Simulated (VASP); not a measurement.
Computed with PBEsol GGA, VASP's PBE PAW potentials (set 64) (plane waves; VASP).

VASP ran on this input.

**POSCAR**
```
PbTe
1.0
  0.0000000000   2.8148228679   2.8148228679
  2.8148228679   0.0000000000   2.8148228679
  2.8148228679   2.8148228679   0.0000000000
Pb Te
1 1
Cartesian
  0.0000000000   0.0000000000   0.0000000000
  2.8148228679   2.8148228679   2.8148228679
```

**INCAR**
```
SYSTEM = PbTe
PREC = Accurate
ENCUT = 500
EDIFF = 1E-6
NELM = 100
ALGO = Normal
LREAL = .FALSE.
LASPH = .TRUE.
ISMEAR = 1
SIGMA = 0.1
GGA = PS
LMAXMIX = 4
LWAVE = .FALSE.
LCHARG = .FALSE.
IBRION = 2
ISIF = 3
NSW = 40
EDIFFG = -0.02
PSTRESS = 450
```

KPOINTS:
```
Automatic mesh
0
Gamma
11 11 11
0 0 0
```

POTCAR, in this order: Pb_d Te (PBE.64 set). Program: vasp_std.

Output

### OUTCAR
```
 ion  position               nearest neighbor table
   1  0.000  0.000  0.000-   2 2.81   2 2.81   2 2.81   2 2.81   2 2.81   2 2.81
   2  0.500  0.500  0.500-   1 2.81   1 2.81   1 2.81   1 2.81   1 2.81   1 2.81
  LATTYP: Found a face centered cubic cell.
 ALAT       =     5.6296457358
 Subroutine PRICEL returns:
 Original cell was already a primitive cell.
 Subroutine GETGRP returns: Found 48 space group operations
The static configuration has the point symmetry O_h .
The dynamic configuration has the point symmetry O_h .
 Subroutine INISYM returns: Found 48 space group operations
 Subroutine IBZKPT returns following result:
 Found     56 irreducible k-points:

 Following reciprocal coordinates:
            Coordinates               Weight
  0.000000  0.000000  0.000000      1.000000
  0.090909  0.000000  0.000000      8.000000
  0.181818  0.000000  0.000000      8.000000
  0.272727  0.000000  0.000000      8.000000
  0.363636  0.000000  0.000000      8.000000
  0.454545  0.000000  0.000000      8.000000
  0.090909  0.090909  0.000000      6.000000
  0.181818  0.090909  0.000000     24.000000
  0.272727  0.090909  0.000000     24.000000
...
```

**OSZICAR**
```
       N       E                     dE             d eps       ncg     rms          rms(c)
DAV:   1     0.153353875089E+03    0.15335E+03   -0.96170E+03  1588   0.150E+03
DAV:   2     0.365202282409E+01   -0.14970E+03   -0.14635E+03  1640   0.359E+02
DAV:   3    -0.595352243240E+01   -0.96055E+01   -0.94979E+01  2108   0.953E+01
DAV:   4    -0.615962186205E+01   -0.20610E+00   -0.20599E+00  1856   0.154E+01
DAV:   5    -0.616801283609E+01   -0.83910E-02   -0.83908E-02  2328   0.291E+00    0.106E+01
DAV:   6    -0.610496569452E+01    0.63047E-01   -0.70813E-02  2196   0.390E+00    0.652E+00
DAV:   7    -0.608782416193E+01    0.17142E-01   -0.59501E-02  2212   0.262E+00    0.436E-01
DAV:   8    -0.608621870759E+01    0.16055E-02   -0.91632E-03  2066   0.140E+00    0.272E-01
DAV:   9    -0.608627931066E+01   -0.60603E-04   -0.66622E-04  1886   0.195E-01    0.725E-02
DAV:  10    -0.608627240436E+01    0.69063E-05   -0.16184E-05  2122   0.423E-02    0.185E-02
DAV:  11    -0.608627188256E+01    0.52180E-06   -0.32148E-06  1844   0.122E-02
   1 F= 0.64418260E+01 E0= 0.64419620E+01  d E =0.644183E+01
```

OUTCAR:
```
------------------------ aborting loop because EDIFF is reached ----------------------------------------
  FORCE on cell =-STRESS in cart. coord.  units (eV):
  Direction    XX          YY          ZZ          XY          YZ          ZX
  --------------------------------------------------------------------------------------
  Total       12.5540226     12.5540226     12.5540226     -0.0000000      0.0000000      0.0000000
  in kB      450.9311949    450.9311949    450.9311949     -0.0000000      0.0000000      0.0000000
  external PRESSURE =       0.9311949 kB  Pullay stress =     450.0000000 kB
  volume of cell :       44.60
      direct lattice vectors                 reciprocal lattice vectors
     0.000000000  2.814822868  2.814822868    -0.177631071  0.177631071  0.177631071
     2.814822868  0.000000000  2.814822868     0.177631071 -0.177631071  0.177631071
     2.814822868  2.814822868  0.000000000     0.177631071  0.177631071 -0.177631071
  FREE ENERGIE OF THE ION-ELECTRON SYSTEM (eV)
  ---------------------------------------------------
  free  energy   TOTEN  =        -6.0862718826 eV

  energy  without entropy=       -6.0858640129  energy(sigma->0) =       -6.08613593
  enthalpy is  TOTEN    =         6.4418260294 eV   P V=       12.5280979119

 reached required accuracy - stopping structural energy minimisation
```
(Selected blocks of OUTCAR.)

### OUTCAR
```
 val. band max:       12.0031488355   @ k =  -0.2727   0.0909   0.0000

 cond. band min:      12.1820990051   @ k =  -0.3636   0.0909   0.0000


 Fermi energy:        12.0086179763

 k-point     1 :       0.0000    0.0000    0.0000
  band No.  band energies     occupation
      1      -5.9731      2.00000
      2      -5.9731      2.00000
      3      -5.9146      2.00000
      4      -5.9146      2.00000
      5      -5.9146      2.00000
      6      -4.4294      2.00000
      7       7.9903      2.00000
      8       8.8564      2.00000
      9       8.8564      2.00000
     10       8.8564      2.00000
     11      16.3272      0.00000
     12      16.3272      0.00000
     13      16.3272      0.00000
     14      16.7235      0.00000

 k-point     2 :       0.0909    0.0000    0.0000
  band No.  band energies     occupation
      1      -5.9803      2.00000
      2      -5.9803      2.00000
      3      -5.9154      2.00000
      4      -5.9093      2.00000
      5      -5.9093      2.00000
      6      -4.3112      2.00000
      7       6.6693      2.00000
      8       8.8996      2.00000
      9       8.8996      2.00000
     10       9.9660      2.00000
     11      15.4248      0.00000
     12      15.7031      0.00000
     13      15.7031      0.00000
     14      16.4227      0.00000

 k-point     3 :       0.1818    0.0000    0.0000
  band No.  band energies     occupation
      1      -6.0019      2.00000
      2      -6.0019      2.00000
      3      -5.9188      2.00000
      4      -5.8925      2.00000
      5      -5.8925      2.00000
      6      -3.9574      2.00000
      7       4.9396      2.00000
      8       9.0311      2.00000
      9       9.0311      2.00000
     10      11.0003      2.00000
     11      14.3535      0.00000
     12      14.6015      0.00000
     13      14.6015      0.00000
     14      16.4507      0.00000

 k-point     4 :       0.2727    0.0000    0.0000
  band No.  band energies     occupation
...
```

Unless said otherwise, spin-orbit coupling is left out, though it shifts the bands of the heavy elements here.

The structure was generated: PbTe was put into the rock salt type (Fm-3m), which need not be its known phase. It was relaxed first under an external pressure of 45 GPa.
